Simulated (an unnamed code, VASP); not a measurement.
**Cross-check of Ta (Ta wire along [111], 4 atoms a period) between VASP and the unnamed code**

Aim: how closely do two programs agree when they are given the same cell, functional and k mesh? Of the first pair: The structure shown is the start of the unnamed-code relaxation below; VASP solves that cell, so the two are compared at the walk's first step.

Program: the unnamed code. Level of theory: plane waves, with VASP 6.6.1 beside it; PBE. Results are calculated unless marked as measured.

## 1. The starting structure

The cell holds 4 atoms: 4 Ta. Cell: a = 11.495 Å, b = 9.511 Å, c = 2.875 Å, α = 90.0°, β = 90.0°, γ = 90.0°. Vacuum lies along a and b. The structure's axis is c.

## 2. The unnamed code: relaxation, PBE

The unnamed code runs on its default PAW (the set named soft_2) files.

The two programs are compared at the cell with which this relaxation starts, whose forces are those of its first step.

Input file input.yaml:

```yaml
crystal:
  lattice:
    - [11.495, 0.0, 0.0]
    - [0.0, 9.511, 0.0]
    - [0.0, 0.0, 2.8752043406]
  atoms:
    - { symbol: Ta, position: [0.295780774, 0.499987838, 0.0] }
    - { symbol: Ta, position: [0.500008222, 0.357480812, 0.333333333] }
    - { symbol: Ta, position: [0.500008222, 0.642494864, 0.666666667] }
    - { symbol: Ta, position: [0.70423567, 0.499987838, 0.0] }
kpoints:
  mp_grid: { grid: [1, 1, 28] }
scf:
  occupations: { method: fermi_dirac, width: 0.05 }
hamiltonian:
  xc: pbe
relax:
  cell: { fix: [a, b, alpha, beta, gamma] }
  max_steps: 60
```

Launch:

```
$ dft run input.yaml --threads 4 --pin off --max-ram 16384MiB --backend cpu --events-out ev --progress --plain --runs-dir out
```

Numbers of over 12 decimals in the logs are rounded to 6 here.

The program printed:

```text
Engine: dft, aarch64-unknown-linux-gnu
Pseudopotentials: kind: paw
Pseudopotential: Ta, paw, valence charge 13, recommended cutoff 420 eV (normal), Ta.paw
Functional definition: PBE
  parameter kappa = 0.804
  parameter beta = 0.066725
  exchange = pbe_x(kappa = kappa, mu = beta*pi^2/3)
  correlation = pbe_c(beta = beta)
Crystal: 4 atoms, lattice volume = 314.343 Å³
Basis set: ecut = 420 eV, 6137 PW (Γ), exchange–correlation on 160×128×40 points (8 copies of the dense FFT grid, shifted against one another)
Bands: 32, of which v1, the nominal top of the filled ones, is band 26 counted from 1 (25 counted from 0)
Symmetry: 4 space group operations
Space group: P2/m (ITA 10), of the structure as read, at distance tolerance 6.8e-5 Å
k-points: 15 of 28
Non-local potential: Ta, projectors of the file, l = 0: 3, l = 1: 2, l = 2: 2, l = 3: 1
PAW form: soft (Blöchl's): semilocal exchange-correlation on the pseudo side does not see the compensation charge
PAW one-centre angular grid: Ta, 590 points (default); XC on 64 Gauss nodes
Initial density: superposition of atomic densities (neutral atoms: chi_scale 0, normalization atom), corrected by the library's trained network
Initial wavefunctions: pseudopotential atomic-orbital guess
Functional: x = pbe(κ = 0.804, μ = 0.219515), c = pbe(β = 0.066725)
SCF iter   1: F=—  HF=-39719.062253 eV  |F-HF|=—  |Δ(HF+E_count)|=         —  Δρ=6.78e-3  dr2=2.69e-1  ethr=1.77e-3  ⟨swp⟩=8.0  Hψ=2218  notcnv=0
preconditioner: auto → LDOS  [metal: Δε(μ)=0.050 eV  Ē_g=2.578 eV  σ=0.050 eV  W_gap=0.24  n_scr=32 (ndim 8)  ℏωp=9.4 eV  f_vac=0.532  D(μ)=8.14/eV (n_scr^D=40)  β→1.0]
SCF iter   2: F=—  HF=-39719.021392 eV  |F-HF|=—  |Δ(HF+E_count)|=   4.09e-2  Δρ=3.31e-3  dr2=5.44e-2  ethr=5.17e-4  ⟨swp⟩=3.5  Hψ=911  notcnv=0
SCF iter   3: F=—  HF=-39719.016300 eV  |F-HF|=—  |Δ(HF+E_count)|=   5.09e-3  Δρ=8.93e-4  dr2=7.43e-3  ethr=1.05e-4  ⟨swp⟩=2.8  Hψ=783  notcnv=0
SCF iter   4: F=—  HF=-39719.015851 eV  |F-HF|=—  |Δ(HF+E_count)|=   4.48e-4  Δρ=4.08e-4  dr2=8.48e-4  ethr=1.43e-5  ⟨swp⟩=2.1  Hψ=732  notcnv=0
SCF iter   5: F=—  HF=-39719.015719 eV  |F-HF|=—  |Δ(HF+E_count)|=   1.33e-4  Δρ=1.21e-4  dr2=2.16e-4  ethr=1.63e-6  ⟨swp⟩=2.0  Hψ=707  notcnv=0
SCF iter   6: F=—  HF=-39719.015740 eV  |F-HF|=—  |Δ(HF+E_count)|=   2.13e-5  Δρ=3.82e-5  dr2=9.78e-6  ethr=4.16e-7  ⟨swp⟩=2.0  Hψ=614  notcnv=0
SCF iter   7: F=—  HF=-39719.015774 eV  |F-HF|=—  |Δ(HF+E_count)|=   3.41e-5  Δρ=1.10e-5  dr2=4.76e-7  ethr=1.88e-8  ⟨swp⟩=2.0  Hψ=649  notcnv=0
SCF iter   8: F=—  HF=-39719.015775 eV  |F-HF|=—  |Δ(HF+E_count)|=   4.19e-7  Δρ=3.82e-6  dr2=1.03e-7  ethr=1.92e-10  ⟨swp⟩=5.9  Hψ=1899  notcnv=0
SCF iter   9: F=-39719.015775 eV  HF=-39719.015775 eV  |F-HF|=9.17e-10  |Δ(HF+E_count)|=   1.47e-8  Δρ=1.04e-6  dr2=7.24e-9  ethr=1.92e-10  ⟨swp⟩=5.0  Hψ=1627  notcnv=0
SCF 1 converged in 9 iterations: F = -39719.015775 eV  dr2 = 7.24e-9
  greatest PAW one-centre occupation: 0.999 electrons in one spin orbital (limit 2), on the Ta atom at site 2 (counted from 0), in its partial waves of l = 0
relax step   1: F+E_penalty+E_count = -39719.01577459 eV  Δ(F+E_penalty+E_count) = +0.000e0 eV  max|allowed force component| = 2.411e0 eV/Å  Δτ_max = 0.0000 Å  P = -5.582 GPa  Ω = 314.343 Å³  fix = [a, b, alpha, beta, gamma]  reactions: a -6.015, b -3.180 GPa; alpha +0.445 GPa/rad  (9 SCF iters, dr2 threshold 1.00e-7 eV, accepted)
[...]
relax step  19: F+E_penalty+E_count = -39721.19329475 eV  Δ(F+E_penalty+E_count) = -3.586e-3 eV  max|allowed force component| = 2.548e-2 eV/Å  Δτ_max = 0.0125 Å  P = -0.039 GPa  Ω = 345.899 Å³  energy of the carried Pulay correction = -2.042e-3 eV  fix = [a, b, alpha, beta, gamma]  reactions: a +0.020, b -0.082 GPa; alpha -0.002 GPa/rad  (7 SCF iters, dr2 threshold 4.00e-7 eV, accepted)
[...]
relax step  20: F+E_penalty+E_count = -39721.19334578 eV  Δ(F+E_penalty+E_count) = -5.103e-5 eV  max|allowed force component| = 3.875e-2 eV/Å  Δτ_max = 0.0044 Å  P = -0.041 GPa  Ω = 345.259 Å³  energy of the carried Pulay correction = -2.002e-3 eV  fix = [a, b, alpha, beta, gamma]  reactions: a +0.030, b -0.172 GPa; alpha +0.002 GPa/rad  (7 SCF iters, dr2 threshold 4.06e-8 eV, accepted)
[...]
relax step  21: F+E_penalty+E_count = -39721.19348097 eV  Δ(F+E_penalty+E_count) = -1.352e-4 eV  max|allowed force component| = 5.384e-3 eV/Å  Δτ_max = 0.0028 Å  P = -0.042 GPa  Ω = 345.416 Å³  energy of the carried Pulay correction = -2.012e-3 eV  fix = [a, b, alpha, beta, gamma]  reactions: a -0.015, b -0.111 GPa; alpha +0.001 GPa/rad  (6 SCF iters, dr2 threshold 9.39e-8 eV, accepted)
[...]
relax step  22: F+E_penalty+E_count = -39721.19805317 eV  Δ(F+E_penalty+E_count) = -4.572e-3 eV  max|allowed force component| = 6.596e-3 eV/Å  Δτ_max = 0.0000 Å  P = -0.031 GPa  Ω = 345.416 Å³  fix = [a, b, alpha, beta, gamma]  reactions: a -0.008, b -0.104 GPa; alpha +0.001 GPa/rad  stress off target by 1.93e-2 GPa on what of the cell is left free  SCF on the basis re-selected at this cell (its energy is not comparable with the rows above)  (9 SCF iters)
basis re-selected at this cell: Δ(F+E_penalty+E_count) = -4.572e-3 eV, ΔP = +0.011 GPa vs the last step (what re-selecting the basis moved, of the pressure what is left beyond the Pulay correction that the steps carried, after the strain that the cell walked since its last selection, with what the two solves' SCF thresholds leave and, on support functions, any second-order correction that the steps lacked; it is no measure of the basis error at this ecutwfc). The dense FFT grid was sized anew with the basis: this SCF ran on 80×64×24 points, the steps before it on 80×64×20, so part of this shift can come from that change (see relax.cell in the input reference). [rest of the remark cut]
SCF converged after 9 iterations
Free energy (F): -39721.198053 eV
Harris-Foulkes:  -39721.198053 eV  (|F-HF|=0.00e0)
Internal energy: -39721.157052 eV  (E = F + TS)
E sigma→0 (E₀):  -39721.177553 eV
Entropy (-TS):   -0.041001 eV (-10.250 meV/atom)
Fermi energy:    1.402694 eV
--- Per-component energies (eV) ---
  E_band       = -1334.594812
  E_kinetic    = 1457.136163
  E_local      = -15387.663328  (includes V_loc(G=0)·N_el)
  E_nonlocal   = 66.418953
  E_hartree    = 6893.405551
  E_xc         = -866.196910
  E_vxc        = -805.883009  (∫ρ·V_xc dr)
  E_paw        = -33586.993383  (= ΣΔE_a)
  E_vpaw       = -451.415245  (= ΣTr[D̂ρ^β])
  E_aug_tail   = 0.000595  (compensation charges beyond the density's cutoff)
  E_ewald      = 1702.735307
  E_smearing   = -0.041001  (= −TS)
  E_closure    = 0.000000  (closes the sum)
  Σ components = -39721.198053   (vs F -39721.198053, Δ=0.00e0)
--- Forces (eV/Å), atoms counted from 1 ---
  atom   1  Ta     0.00659562     0.00000000     0.00000000
  atom   2  Ta     0.00000000    -0.00313684     0.00036992
  atom   3  Ta     0.00000000     0.00313684    -0.00036992
  atom   4  Ta    -0.00659562     0.00000000     0.00000000
  max |Σ_I F_I| component: 8.67e-19 eV/Å
--- Stress (GPa, compression-positive) ---
       -0.008302       0.000000       0.000000
        0.000000      -0.104109      -0.000511
        0.000000      -0.000511       0.019321
  P = ⅓ Tr σ = -0.0310 GPa (-0.310 kbar)
--- Relaxed structure (21 steps of the walk, 19 accepted, 1 SCFs on fresh bases) ---
  F+E_penalty+E_count = -39721.19805317 eV   max|allowed force component| = 6.596e-3 eV/Å   (the final SCF, on the basis selected at the relaxed cell)
  cell:  # Å, volume = 345.4156 Å³
    - [11.495, 0.0, 0.0]
    - [0.0, 9.511, 0]
    - [0.0, 0, 3.159416]
  atoms:
    - { symbol: Ta, position: [0.369471, 0.499987838, 6.033391962725e-19] }
    - { symbol: Ta, position: [0.500008222, 0.342111, 0.499978] }
    - { symbol: Ta, position: [0.500008222, 0.657864, 0.500022] }
    - { symbol: Ta, position: [0.630545, 0.499987838, 6.033391962725e-19] }
```

Run time: 54 s. Hardware: 4 threads of Arm Neoverse V1, shared host; peak memory 0.69 GiB.

## 3. VASP: single point, PBE, start cell, pair 1

The same cell, functional, mesh and smearing now go to VASP, with its own data sets.

Lines of VASP's logs that name or quote its potential files are left out.

Input file INCAR:

```
SYSTEM = Ta
PREC = Accurate
ENCUT = 400
EDIFF = 1E-06
NELM = 120
ISMEAR = -1
SIGMA = 0.05
LREAL = .FALSE.
ALGO = Normal
GGA = PE
NBANDS = 28
LASPH = .TRUE.
LORBIT = 11
LWAVE = .FALSE.
LCHARG = .FALSE.
ISIF = 2
GGA_COMPAT = .FALSE.
KPAR = 2
```

Input file POSCAR:

```
Ta
1.0
   11.4950000000      0.0000000000      0.0000000000
    0.0000000000      9.5110000000      0.0000000000
    0.0000000000      0.0000000000      2.8752040000
Ta
4
Direct
    0.2957807742      0.4999878036      0.0000000000
    0.5000082645      0.3574808117      0.3333332174
    0.5000082645      0.6424949006      0.6666667826
    0.7042356677      0.4999878036      0.0000000000
```

Input file KPOINTS:

```
Automatic mesh
0
Gamma
1 1 28
0 0 0
```

Potentials, in the order of the species: Ta_pv (PBE family, release 64).

Launch:

```
$ mpirun -np 2 vasp_std
```

The program printed:

```text
[banner, memory and clock lines left out]
running    2 mpi-ranks, on    1 nodes
 distrk:  each k-point on    1 cores,    2 groups
 distr:  one band on    1 cores,    1 groups

 POSCAR found type information on POSCAR Ta
 POSCAR found :  1 types and       4 ions
 LDA part: xc-table for (Slater+PW92), standard interpolation
 POSCAR, INCAR and KPOINTS ok, starting setup
 FFT: planning ... GRIDC
 FFT: planning ... GRID_SOFT
 FFT: planning ... GRID
 WAVECAR not read
 entering main loop
       N       E                     dE             d eps       ncg     rms          rms(c)
DAV:   1     0.227407988560E+03    0.22741E+03   -0.21558E+04  1176   0.104E+03
DAV:   2    -0.251777203962E+02   -0.25259E+03   -0.24749E+03  1048   0.269E+02
DAV:   3    -0.409587063883E+02   -0.15781E+02   -0.15052E+02  1108   0.523E+01
DAV:   4    -0.418990928831E+02   -0.94039E+00   -0.89752E+00  1184   0.973E+00
DAV:   5    -0.419347638193E+02   -0.35671E-01   -0.35359E-01  1192   0.170E+00    0.181E+01
DAV:   6    -0.385707316736E+02    0.33640E+01   -0.22554E+01  1152   0.243E+01    0.858E+00
DAV:   7    -0.391573069172E+02   -0.58658E+00   -0.23651E+01  1196   0.173E+01    0.764E+00
DAV:   8    -0.373055338622E+02    0.18518E+01   -0.95495E+00  1228   0.910E+00    0.185E+00
DAV:   9    -0.373114592819E+02   -0.59254E-02   -0.57484E-01  1224   0.384E+00    0.785E-01
DAV:  10    -0.373037356499E+02    0.77236E-02   -0.70070E-02  1096   0.180E+00    0.390E-01
DAV:  11    -0.373034587706E+02    0.27688E-03   -0.11847E-02  1092   0.524E-01    0.155E-01
DAV:  12    -0.373042882619E+02   -0.82949E-03   -0.17099E-03  1172   0.296E-01    0.638E-02
DAV:  13    -0.373053899050E+02   -0.11016E-02   -0.99136E-04   944   0.158E-01    0.452E-02
DAV:  14    -0.373062472128E+02   -0.85731E-03   -0.42434E-04  1024   0.125E-01    0.284E-02
DAV:  15    -0.373068420157E+02   -0.59480E-03   -0.30088E-04   976   0.717E-02    0.119E-02
DAV:  16    -0.373070999682E+02   -0.25795E-03   -0.74372E-05   968   0.463E-02    0.740E-03
DAV:  17    -0.373071442407E+02   -0.44272E-04   -0.19204E-05   928   0.251E-02    0.450E-03
DAV:  18    -0.373071474439E+02   -0.32032E-05   -0.38440E-06   896   0.937E-03    0.241E-03
DAV:  19    -0.373071487224E+02   -0.12785E-05   -0.12063E-06   612   0.720E-03    0.803E-04
DAV:  20    -0.373071487205E+02    0.18745E-08   -0.26185E-07   576   0.236E-03
   1 F= -.37307149E+02 E0= -.37273644E+02  d E =-.670093E-01
```

(Continued in part 2 of 2.)

[Lines on the potential files, build, host, timing and source positions are cut from VASP's logs without a mark.]

[Logs are printed without paths, hosts, clocks, repeated set-up lines and the standing remarks that a program may print on its own settings, such as how far it seeks lower states.]

[Hosts, paths, dates, database ids (printed as entryN), source tags and the programs' standing remarks are cut or masked in the printed files.]

[VASP runs that did not converge can be left out without a line of their own.]
